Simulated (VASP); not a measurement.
Calculation: modified Becke-Johnson potential (mBJ), VASP's PBE PAW potentials (set 64) (plane waves; VASP).

VASP input:

File POSCAR:
```
Sn12Ge4
1
    0.0312305673     6.4556676502     6.4519302405
    6.4556676502     0.0312305673     6.4519302405
    6.4614637441     6.4614637441     0.0254295036
Sn Ge
12 4
Direct
  0.0056797365   0.0056797365   0.0039458508
  0.9957372161   0.9957372161   0.4961824608
  0.1242832965   0.1242832965   0.6232921117
  0.0082630508   0.4919066074   0.9904886494
  0.1231389347   0.6237573156   0.1255507414
  0.0046757590   0.5048471622   0.5062013848
  0.4919066074   0.0082630508   0.9904886494
  0.6237573156   0.1231389347   0.1255507414
  0.5048471622   0.0046757590   0.5062013848
  0.5017047618   0.5017047618   0.9992984865
  0.6206239705   0.6206239705   0.1390680265
  0.6201360816   0.6201360816   0.6188605876
  0.1250642195   0.1250642195   0.1259499990
  0.1385457658   0.6203253909   0.6202848435
  0.6203253909   0.1385457658   0.6202848435
  0.4913107311   0.4913107311   0.5083512387
```

KPOINTS:
```
Automatic mesh
0
Gamma
2 2 2
0 0 0
```

### INCAR
```
SYSTEM = Sn12Ge4
PREC = Accurate
ENCUT = 400
EDIFF = 1E-6
NELM = 200
ALGO = Normal
LREAL = Auto
LASPH = .TRUE.
ISMEAR = 0
SIGMA = 0.05
METAGGA = MBJ
LMIXTAU = .TRUE.
LMAXMIX = 4
LWAVE = .FALSE.
LCHARG = .FALSE.
ISIF = 0
```

POTCAR, in this order: Sn_d Ge_d (PBE.64 set). Program: vasp_std. Read from the step before: WAVECAR.

The resulting files:

File OSZICAR:
```
       N       E                     dE             d eps       ncg     rms          rms(c)
DAV:   1     0.396560760875E+04    0.39656E+04   -0.12876E+01  1876   0.149E+01    0.307E+00
DAV:   2     0.396486128165E+04   -0.74633E+00   -0.84546E+00  1616   0.107E+01    0.379E+00
DAV:   3     0.396533286089E+04    0.47158E+00   -0.79441E-01  2132   0.245E+00    0.368E+00
DAV:   4     0.396515787341E+04   -0.17499E+00   -0.23355E-02  2114   0.590E-01    0.385E+00
DAV:   5     0.396983764084E+04    0.46798E+01   -0.66435E-01  1908   0.480E+00    0.137E+00
DAV:   6     0.397040649589E+04    0.56886E+00   -0.21123E-01  1608   0.214E+00    0.106E+00
DAV:   7     0.397057890281E+04    0.17241E+00   -0.33088E-02  1764   0.656E-01    0.951E-01
DAV:   8     0.397099891555E+04    0.42001E+00   -0.67099E-03  2240   0.477E-01    0.621E-01
DAV:   9     0.397134630849E+04    0.34739E+00   -0.16165E-02  2342   0.553E-01    0.361E-01
DAV:  10     0.397135972702E+04    0.13419E-01   -0.84498E-03  1708   0.373E-01    0.257E-01
DAV:  11     0.397137150159E+04    0.11775E-01   -0.40400E-03  1924   0.296E-01    0.197E-01
DAV:  12     0.397135054316E+04   -0.20958E-01   -0.13471E-03  1728   0.183E-01    0.151E-01
DAV:  13     0.397134081780E+04   -0.97254E-02   -0.34601E-04  1866   0.797E-02    0.126E-01
DAV:  14     0.397130165749E+04   -0.39160E-01   -0.50727E-04  1836   0.109E-01    0.702E-02
DAV:  15     0.397128571441E+04   -0.15943E-01   -0.30182E-04  1874   0.816E-02    0.392E-02
DAV:  16     0.397128597637E+04    0.26196E-03   -0.72384E-05  1754   0.323E-02    0.296E-02
DAV:  17     0.397128119593E+04   -0.47804E-02   -0.59568E-05  1890   0.346E-02    0.178E-02
DAV:  18     0.397127691248E+04   -0.42835E-02   -0.23519E-05  1698   0.190E-02    0.797E-03
DAV:  19     0.397127670602E+04   -0.20646E-03   -0.67983E-06  1418   0.127E-02    0.617E-03
DAV:  20     0.397127555802E+04   -0.11480E-02   -0.11943E-06  1092   0.867E-03    0.531E-03
DAV:  21     0.397127372984E+04   -0.18282E-02   -0.29872E-06  1290   0.754E-03    0.190E-03
DAV:  22     0.397127309968E+04   -0.63017E-03   -0.57133E-07   902   0.402E-03    0.113E-03
DAV:  23     0.397127285314E+04   -0.24653E-03   -0.23555E-07   864   0.212E-03    0.114E-03
DAV:  24     0.397127244151E+04   -0.41163E-03   -0.18122E-07   858   0.187E-03    0.553E-04
DAV:  25     0.397127217831E+04   -0.26320E-03   -0.14264E-07   858   0.154E-03    0.187E-04
DAV:  26     0.397127210129E+04   -0.77014E-04   -0.57438E-08   858   0.124E-03    0.283E-04
DAV:  27     0.397127186004E+04   -0.24125E-03   -0.37045E-08   858   0.917E-04    0.143E-04
DAV:  28     0.397127184846E+04   -0.11584E-04   -0.20707E-08   858   0.670E-04    0.170E-04
DAV:  29     0.397127192991E+04    0.81451E-04   -0.10694E-08   858   0.439E-04    0.988E-05
DAV:  30     0.397127192392E+04   -0.59905E-05   -0.50593E-09   858   0.314E-04    0.106E-04
DAV:  31     0.397127192611E+04    0.21976E-05   -0.29031E-09   858   0.232E-04    0.104E-04
DAV:  32     0.397127194924E+04    0.23124E-04   -0.18006E-09   858   0.205E-04    0.119E-04
DAV:  33     0.397127203273E+04    0.83496E-04   -0.13513E-09   858   0.256E-04    0.115E-04
DAV:  34     0.397127203048E+04   -0.22590E-05   -0.68403E-10   858   0.129E-04    0.674E-05
DAV:  35     0.397127205954E+04    0.29061E-04   -0.52486E-10   858   0.166E-04    0.434E-05
DAV:  36     0.397127206911E+04    0.95726E-05   -0.32845E-10   858   0.985E-05    0.356E-05
DAV:  37     0.397127207546E+04    0.63463E-05   -0.15595E-10   840   0.643E-05    0.345E-05
DAV:  38     0.397127207193E+04   -0.35288E-05   -0.15864E-11   840   0.630E-05    0.300E-05
DAV:  39     0.397127206555E+04   -0.63786E-05   -0.61406E-11   840   0.394E-05    0.262E-05
DAV:  40     0.397127205764E+04   -0.79049E-05    0.17476E-11   840   0.389E-05    0.212E-05
DAV:  41     0.397127205246E+04   -0.51863E-05   -0.13681E-11   840   0.284E-05    0.184E-05
DAV:  42     0.397127205114E+04   -0.13166E-05    0.12816E-11   828   0.222E-05    0.170E-05
DAV:  43     0.397127204780E+04   -0.33433E-05    0.17224E-11   822   0.278E-05    0.140E-05
DAV:  44     0.397127204987E+04    0.20708E-05   -0.22619E-12   822   0.177E-05    0.123E-05
DAV:  45     0.397127205214E+04    0.22748E-05    0.14317E-11   822   0.128E-05    0.122E-05
DAV:  46     0.397127205211E+04   -0.29457E-07    0.51659E-11   822   0.129E-05
   1 F= 0.39712721E+04 E0= 0.39712762E+04  d E =-.830849E-02
```

OUTCAR:
```
------------------------ aborting loop because EDIFF is reached ----------------------------------------
  volume of cell :      534.60
      direct lattice vectors                 reciprocal lattice vectors
     0.031230567  6.455667650  6.451930241    -0.077980628  0.077675033  0.077649814
     6.455667650  0.031230567  6.451930241     0.077675033 -0.077980628  0.077649814
     6.461463744  6.461463744  0.025429504     0.077535247  0.077535247 -0.077955470
  FREE ENERGIE OF THE ION-ELECTRON SYSTEM (eV)
  ---------------------------------------------------
  free  energy   TOTEN  =      3971.2720521133 eV

  energy  without entropy=     3971.2803605991  energy(sigma->0) =     3971.27620636

     CMBJ =    1.0000

     CMBJA=   -0.0120

     CMBJB=    1.0230

     CMBJE=    0.5000

    CMBJ =    1.2023
```
(Selected blocks of OUTCAR.)

File OUTCAR:
```

 Fermi energy:         4.9407144322

 k-point     1 :       0.0000    0.0000    0.0000
  band No.  band energies     occupation
      1     -20.2456      2.00000
      2     -20.2317      2.00000
      3     -20.2024      2.00000
      4     -20.1804      2.00000
      5     -20.1793      2.00000
      6     -20.1189      2.00000
      7     -20.1178      2.00000
      8     -20.1151      2.00000
      9     -20.1128      2.00000
     10     -20.0962      2.00000
     11     -20.0904      2.00000
     12     -20.0865      2.00000
     13     -20.0831      2.00000
     14     -20.0783      2.00000
     15     -20.0712      2.00000
     16     -19.9966      2.00000
     17     -19.9925      2.00000
     18     -19.9915      2.00000
     19     -19.9627      2.00000
     20     -19.9623      2.00000
     21     -17.1869      2.00000
     22     -17.1815      2.00000
     23     -17.1729      2.00000
     24     -17.1676      2.00000
     25     -17.1601      2.00000
     26     -17.1542      2.00000
     27     -17.1446      2.00000
     28     -17.1331      2.00000
     29     -17.1177      2.00000
     30     -17.1131      2.00000
     31     -17.1007      2.00000
     32     -17.0955      2.00000
     33     -17.0876      2.00000
     34     -17.0829      2.00000
     35     -17.0755      2.00000
     36     -17.0585      2.00000
     37     -17.0509      2.00000
     38     -17.0437      2.00000
     39     -17.0397      2.00000
     40     -17.0321      2.00000
     41     -17.0271      2.00000
     42     -17.0198      2.00000
     43     -17.0128      2.00000
     44     -17.0053      2.00000
     45     -17.0006      2.00000
     46     -16.9947      2.00000
     47     -16.9861      2.00000
     48     -16.9709      2.00000
     49     -16.9667      2.00000
     50     -16.9604      2.00000
     51     -16.9570      2.00000
...
```

mBJ is a potential without an energy functional, so only the levels count. Unless said otherwise, spin-orbit coupling is left out, though it shifts the bands of the heavy elements here.

The cell is a made-up model of a Sn–Ge alloy on the diamond lattice, not a known compound. Its shape comes from a PBE relaxation.
